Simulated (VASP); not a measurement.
# VRu (P1) in VASP: single point with r2SCAN

Aim: the single point of VRu with r2SCAN.

Everything below comes from runs of VASP 6.6.1. Logs are shortened: lines on timing, memory, paths and dates and some standing lists are left out, and cuts for length are marked.

## Step 1: The cell of the first run

The typed cell holds 4 atoms: a = 3.905 Å, b = 3.897 Å, c = 3.677 Å, α = 89.86°, β = 90.39°, γ = 90.15°.

## Step 2: Single point, r2SCAN

File POSCAR:

```
VRu
1.0
    3.9047100000     -0.0049840000     -0.0131900000
   -0.0049840000      3.8965320000      0.0046930000
   -0.0123890000      0.0044080000      3.6765700000
Ru V
2 2
Direct
    0.9892910000      0.0209620000      0.9885140000
    0.5283920000      0.4829170000      0.0531370000
    0.0138980000      0.5115600000      0.5183950000
    0.4792880000      0.0037650000      0.5168480000
```

File INCAR.step1:

```
SYSTEM = VRu
  PREC = Accurate
  ENCUT = 550
  ISMEAR = 0
  SIGMA = 0.2747
  LREAL = .FALSE.
  LASPH = .TRUE.
  NELM = 120
  NBANDS = 35
  GGA = PE
  ALGO = Normal
  EDIFF = 1E-5
  LWAVE = .TRUE.
  LCHARG = .FALSE.
  GGA_COMPAT = .FALSE.
```

File INCAR.step2:

```
SYSTEM = VRu
  PREC = Accurate
  ENCUT = 550
  EDIFF = 1E-6
  ISMEAR = 0
  SIGMA = 0.2747
  LREAL = .FALSE.
  LASPH = .TRUE.
  NELM = 120
  ALGO = Normal
  ISIF = 2
  LWAVE = .FALSE.
  LCHARG = .FALSE.
  METAGGA = R2SCAN
  LMIXTAU = .TRUE.
  NBANDS = 35
  ISTART = 1
  GGA_COMPAT = .FALSE.
```

File KPOINTS:

```
Automatic mesh
0
Gamma
  5 5 5
  0.5 0 0.5
```

Potentials or basis: VASP PAW PBE potentials, release 64 (Ru_pv, V_sv).

The run is started by

```bash
$ cat potpaw_PBE.64/Ru_pv/POTCAR potpaw_PBE.64/V_sv/POTCAR > POTCAR
$ cp INCAR.step1 INCAR
$ mpirun -np 1 vasp_std > vasp.out
$ cp INCAR.step2 INCAR
$ mpirun -np 1 vasp_std > vasp.out
```

OUTCAR:

```text
SYSTEM = VRu
   PREC = Accurate
   ENCUT = 550
   EDIFF = 1E-6
   ISMEAR = 0
   LREAL = .FALSE.
   LASPH = .TRUE.
   NELM = 120
   ISIF = 2
   METAGGA = R2SCAN
   ISTART = 1

 ion  position               nearest neighbor table
   1  0.989  0.021  0.989-   2 2.56   3 2.58   4 2.59   4 2.63   3 2.64   4 2.72   3 2.73   2 2.77
                             2 2.78   3 2.78   4 2.79   2 2.98
   2  0.528  0.483  0.053-   4 2.53   3 2.55   1 2.56   3 2.65   4 2.66   4 2.72   3 2.74   1 2.77
                             1 2.78   3 2.80   4 2.83   1 2.98
   3  0.014  0.512  0.518-   2 2.55   1 2.58   1 2.64   4 2.64   2 2.65   4 2.69   1 2.73   2 2.74
                             1 2.78   2 2.80   4 2.84   4 2.87
   4  0.479  0.004  0.517-   2 2.53   1 2.59   1 2.63   3 2.64   2 2.66   3 2.69   1 2.72   2 2.72
                             1 2.79   2 2.83   3 2.84   3 2.87

  LATTYP: Found a triclinic cell.
 ALAT       =     5.5233915372
 B/A-ratio  =     0.7054611261
 C/A-ratio  =     0.9677277900
 COS(alpha) =     0.0002137309
 COS(beta)  =     0.5133071178
 COS(gamma) =     0.7072705815

  Lattice vectors:

 A1 = (  -3.9096940000,   3.9015160000,   0.0178830000)
 A2 = (  -0.0049840000,   3.8965320000,   0.0046930000)
 A3 = (  -3.8923210000,   0.0005760000,  -3.6633800000)

Analysis of symmetry for initial positions (statically):
=====================================================================
 Subroutine PRICEL returns:
 Original cell was already a primitive cell.

 Routine SETGRP: Setting up the symmetry group for a
 triclinic supercell.

 Subroutine GETGRP returns: Found  1 space group operations
 (whereof  1 operations were pure point group operations)
 out of a pool of  2 trial point group operations.

The static configuration has the point symmetry C_1 .

Analysis of symmetry for dynamics (positions and initial velocities):
=====================================================================
 Subroutine PRICEL returns:
 Original cell was already a primitive cell.

 Routine SETGRP: Setting up the symmetry group for a
 triclinic supercell.

 Subroutine GETGRP returns: Found  1 space group operations
 (whereof  1 operations were pure point group operations)
 out of a pool of  2 trial point group operations.

The dynamic configuration has the point symmetry C_1 .

 Subroutine INISYM returns: Found  1 space group operations
 (whereof  1 operations are pure point group operations),
 and found     1 'primitive' translations

----------------------------------------------------------------------------------------

                                     Primitive cell

  volume of cell :      55.9376

  direct lattice vectors                    reciprocal lattice vectors
     3.904710000 -0.004984000 -0.013190000     0.256104296  0.000326541  0.000862607
    -0.004984000  3.896532000  0.004693000     0.000326541  0.256639254 -0.000306596
    -0.012389000  0.004408000  3.676570000     0.000918379 -0.000326419  0.271996131

  length of vectors
     3.904735458  3.896538014  3.676593516     0.256105957  0.256639645  0.271997878

  position of ions in fractional coordinates (direct lattice)
     0.989291000  0.020962000  0.988514000
     0.528392000  0.482917000  0.053137000
     0.013898000  0.511560000  0.518395000
     0.479288000  0.003765000  0.516848000

  ion indices of the primitive-cell ions
   primitive index   ion index
                 1           1
                 2           2
                 3           3
                 4           4

----------------------------------------------------------------------------------------

 KPOINTS: Automatic mesh

Automatic generation of k-mesh.
 Grid dimensions read from file:
 generate k-points for:    5    5    5

 Generating k-lattice:

  Cartesian coordinates                     Fractional coordinates (reciprocal lattice)
     0.051220859  0.000065308  0.000172521     0.200000000  0.000000000  0.000000000
     0.000065308  0.051327851 -0.000061319     0.000000000  0.200000000 -0.000000000
     0.000183676 -0.000065284  0.054399226    -0.000000000  0.000000000  0.200000000

  Length of vectors
     0.051221191  0.051327929  0.054399576

  Shift w.r.t. Gamma in fractional coordinates (k-lattice)
     0.500000000  0.000000000  0.500000000

 Subroutine IBZKPT returns following result:
 ===========================================

 Found     63 irreducible k-points:

 Following reciprocal coordinates:
            Coordinates               Weight
  0.100000 -0.000000  0.100000      2.000000
  0.300000 -0.000000  0.100000      2.000000
  0.500000  0.000000  0.100000      2.000000
 -0.300000 -0.000000  0.100000      2.000000
 -0.100000 -0.000000  0.100000      2.000000
  0.100000  0.200000  0.100000      2.000000
[... 16 lines left out ...]
  0.500000 -0.200000  0.100000      2.000000
 -0.300000 -0.200000  0.100000      2.000000
 [... further k-points ...]
   k-points           NKPTS =     63   k-points in BZ     NKDIM =     63   number of bands    NBANDS=     35
   number of dos      NEDOS =    301   number of ions     NIONS =      4
   total plane-waves  NPLWV =  25200
   dimension x,y,z NGX =    30 NGY =   30 NGZ =   28
   dimension x,y,z NGXF=    60 NGYF=   60 NGZF=   56
   ions per type =               2   2
   NGX,Y,Z   is equivalent  to a cutoff of  12.77, 12.80, 12.66 a.u.
   NGXF,Y,Z  is equivalent  to a cutoff of  25.55, 25.60, 25.32 a.u.
 SYSTEM =  VRu
   PREC   = accura    normal or accurate (medium, high low for compatibility)
   ISTART =      1    job   : 0-new  1-cont  2-samecut
   ICHARG =      0    charge: 1-file 2-atom 10-const
   ISPIN  =      1    spin polarized calculation?
   LNONCOLLINEAR =      F non collinear calculations
   LSORBIT =      F    spin-orbit coupling
   LASPH  =      T    aspherical Exc in radial PAW
   ENCUT  =  550.0 eV  40.42 Ry    6.36 a.u.   7.47  7.45  7.03*2*pi/ulx,y,z
   NELM   =    120;   NELMIN=  2; NELMDL=  0     # of ELM steps
   EDIFF  = 0.1E-05   stopping-criterion for ELM
   LREAL  =      F    real-space projection
   EDIFFG = 0.1E-04   stopping-criterion for IOM
   NSW    =      0    number of steps for IOM
   IBRION =     -1    ionic relax: 0-MD 1-quasi-New 2-CG
   NFREE  =      0    steps in history (QN), initial steepest desc. (CG)
   ISIF   =      2    stress and relaxation
   ISYM   =      2    0-nonsym 1-usesym 2-fastsym
   POTIM  = 0.5000    time-step for ionic-motion
   TEBEG  =    0.0;   TEEND  =   0.0 temperature during run
   PSTRESS=    0.0 pullay stress
   NELECT =      54.0000    total number of electrons
   NUPDOWN=      -1.0000    fix difference up-down
   EMIN   =  10.00;   EMAX   =-10.00  energy-range for DOS
   EFERMI =   0.00;   METHOD = LEGACY
   ISMEAR =     0;   SIGMA  =   0.27  broadening in eV -4-tet -1-fermi 0-gaus
   EFERMI_NEDOS =   21; number of points for ismear=-14 and -15
   IALGO  =     38    algorithm
   IMIX   =      4    mixing-type and parameters
     AMIX     =   0.40;   BMIX     =  1.00
     AMIX_MAG =   1.60;   BMIX_MAG =  1.00
  volume/ion in A,a.u.               =      13.98        94.37
  Fermi-wavevector in a.u.,A,eV,Ry     =   1.617974  3.057528 35.617876  2.617840
  Thomas-Fermi vector in A             =   2.712312
   LORBIT       =      0    0 simple, 1 ext, 2 COOP (PROOUT), +10 PAW based schemes
   METAGGA = R2SCAN    functional components
   LHFCALC =     F    Hartree Fock is set to
   AEXX    =    0.0000 exact exchange contribution
   IVDW    =     0    specifies the selected vdW correction
   LEPSILON=     F    determine dielectric tensor
   LRPA    =     F    only Hartree local field effects (RPA)
 non-spin polarized calculation
 Gauss-broadening in eV      SIGMA  =   0.27
  energy-cutoff  :      550.00
  volume of cell :       55.94
 maximum number of plane-waves:      1655
 NGX is ok and might be reduce to    30
   NGX = 15   NGY = 15   NGZ = 15

 number of electron      54.0000006 magnetization

 Free energy of the ion-electron system (eV)
  ---------------------------------------------------
  ext. energy  EPLUGINS =         0.00000000
  ---------------------------------------------------
  free energy    TOTEN  =       -79.50763949 eV

  energy without entropy =      -79.30455966  energy(sigma->0) =      -79.40609958

 E-fermi :  10.8227     XC(G=0): -14.5054

 val. band max:       10.8182995386   @ k =  -0.3000   0.2000   0.5000
 cond. band min:      10.8296024596   @ k =  -0.3000  -0.2000   0.3000
 fundamental gap:      0.0113029210
 Fermi energy:        10.8227224117

 k-point     1 :       0.1000   -0.0000    0.1000
  band No.  band energies     occupation
      1     -56.1291      2.00000
      2     -56.0392      2.00000
      3     -33.3330      2.00000
      4     -33.2394      2.00000
      5     -33.1290      2.00000
      6     -32.9952      2.00000
[... 27 lines left out ...]
     34      13.5433      0.00000
     35      13.7591      0.00000

 k-point     2 :       0.3000   -0.0000    0.1000
  band No.  band energies     occupation
      1     -56.1155      2.00000
      2     -56.0529      2.00000
      3     -33.2905      2.00000
      4     -33.1754      2.00000
      5     -33.0999      2.00000
      6     -33.0196      2.00000
[... 27 lines left out ...]
     34      13.5595      0.00000
     35      13.6088      0.00000

 k-point     3 :       0.5000    0.0000    0.1000
  band No.  band energies     occupation
      1     -56.1026      2.00000
      2     -56.0660      2.00000
      3     -33.2581      2.00000
      4     -33.1049      2.00000
      5     -33.0643      2.00000
      6     -33.0540      2.00000
[... 27 lines left out ...]
     34      12.9593      0.00000
     35      13.5977      0.00000

 k-point     4 :      -0.3000   -0.0000    0.1000
  band No.  band energies     occupation
      1     -56.1155      2.00000
      2     -56.0529      2.00000
      3     -33.2891      2.00000
      4     -33.1782      2.00000
      5     -33.0993      2.00000
      6     -33.0207      2.00000
[... 27 lines left out ...]
     34      13.5213      0.00000
     35      13.5812      0.00000

 k-point     5 :      -0.1000   -0.0000    0.1000
  band No.  band energies     occupation
      1     -56.1291      2.00000
      2     -56.0392      2.00000
      3     -33.3324      2.00000
      4     -33.2403      2.00000
      5     -33.1288      2.00000
      6     -32.9965      2.00000
[... 638 lines left out ...]
 k-point    22 :       0.3000   -0.2000    0.1000
  band No.  band energies     occupation
      1     -56.1100      2.00000
      2     -56.0585      2.00000
      3     -33.2685      2.00000
      4     -33.2589      2.00000
      5     -33.0945      2.00000
      6     -33.0164      2.00000
[... 27 lines left out ...]
     34      13.3407      0.00000
     35      13.4823      0.00000

 k-point    23 :       0.5000   -0.2000    0.1000
  band No.  band energies     occupation
      1     -56.0992      2.00000
      2     -56.0694      2.00000
      3     -33.3081      2.00000
      4     -33.2048      2.00000
      5     -33.0755      2.00000
      6     -33.0345      2.00000
[... 27 lines left out ...]
     34      13.1493      0.00000
     35      13.2300      0.00000

 k-point    24 :      -0.3000   -0.2000    0.1000
  band No.  band energies     occupation
      1     -56.1093      2.00000
      2     -56.0591      2.00000
      3     -33.3497      2.00000
      4     -33.1091      2.00000
      5     -33.0875      2.00000
      6     -33.0256      2.00000
[... 27 lines left out ...]
     34      13.2985      0.00000
     35      13.5067      0.00000

 [... further k-points ...]

------------------------ aborting loop because EDIFF is reached ----------------------------------------

  FORCE on cell =-STRESS in cart. coord.  units (eV):
  Direction    XX          YY          ZZ          XY          YZ          ZX
  --------------------------------------------------------------------------------------
  -------------------------------------------------------------------------------------
  Total       -0.3788028     -0.3725532     -4.6395432     -0.2687753     -0.0226906     -0.0584806
  in kB      -10.8497620    -10.6707586   -132.8869120     -7.6983256     -0.6499100     -1.6750153
  external PRESSURE =     -51.4691442 kB  Pullay stress =       0.0000000 kB

 VOLUME and BASIS-vectors are now :
 -----------------------------------------------------------------------------
  energy-cutoff  :      550.00
  volume of cell :       55.94
      direct lattice vectors                 reciprocal lattice vectors
     3.904710000 -0.004984000 -0.013190000     0.256104296  0.000326541  0.000862607
    -0.004984000  3.896532000  0.004693000     0.000326541  0.256639254 -0.000306596
    -0.012389000  0.004408000  3.676570000     0.000918379 -0.000326419  0.271996131

 POSITION                                       TOTAL-FORCE (eV/Angst)
 -----------------------------------------------------------------------------------
      3.85054      0.08111      3.62139         0.783526     -1.190668      0.171851
      2.06015      1.87930      0.19066        -0.959517      1.230737     -0.233744
      0.04530      1.99553      1.90813        -0.360824      0.173950      0.046364
      1.86506      0.01456      1.89392         0.536815     -0.214018      0.015529
 -----------------------------------------------------------------------------------
    total drift:                               -0.001924     -0.000362     -0.000964

  FREE ENERGIE OF THE ION-ELECTRON SYSTEM (eV)
  ---------------------------------------------------
  free  energy   TOTEN  =       -79.5076394947 eV

  energy  without entropy=      -79.3045596558  energy(sigma->0) =      -79.40609958
```

Wall time 8.9 min (1 thread of Intel Xeon 8259CL, shared host); peak memory 0.25 GiB.

What came out:

- Free energy: -79.5076 eV
- Pressure: -5.1 GPa
- Largest force: 1.578 eV/Å
- Band gap on the k mesh: zero (bands 27 and 28 overlap by 1.99 eV)

Forces on the atoms (eV/Å):
```
Ru   0.784 -1.191  0.172
Ru  -0.960  1.231 -0.234
V   -0.361  0.174  0.046
V    0.537 -0.214  0.016
```

Caveat: the stress differs along the axes, from -13 to -1 GPa; so wide a smearing shifts energies and pressures; the PAW data sets were made with another functional, which shifts forces and pressure a little.
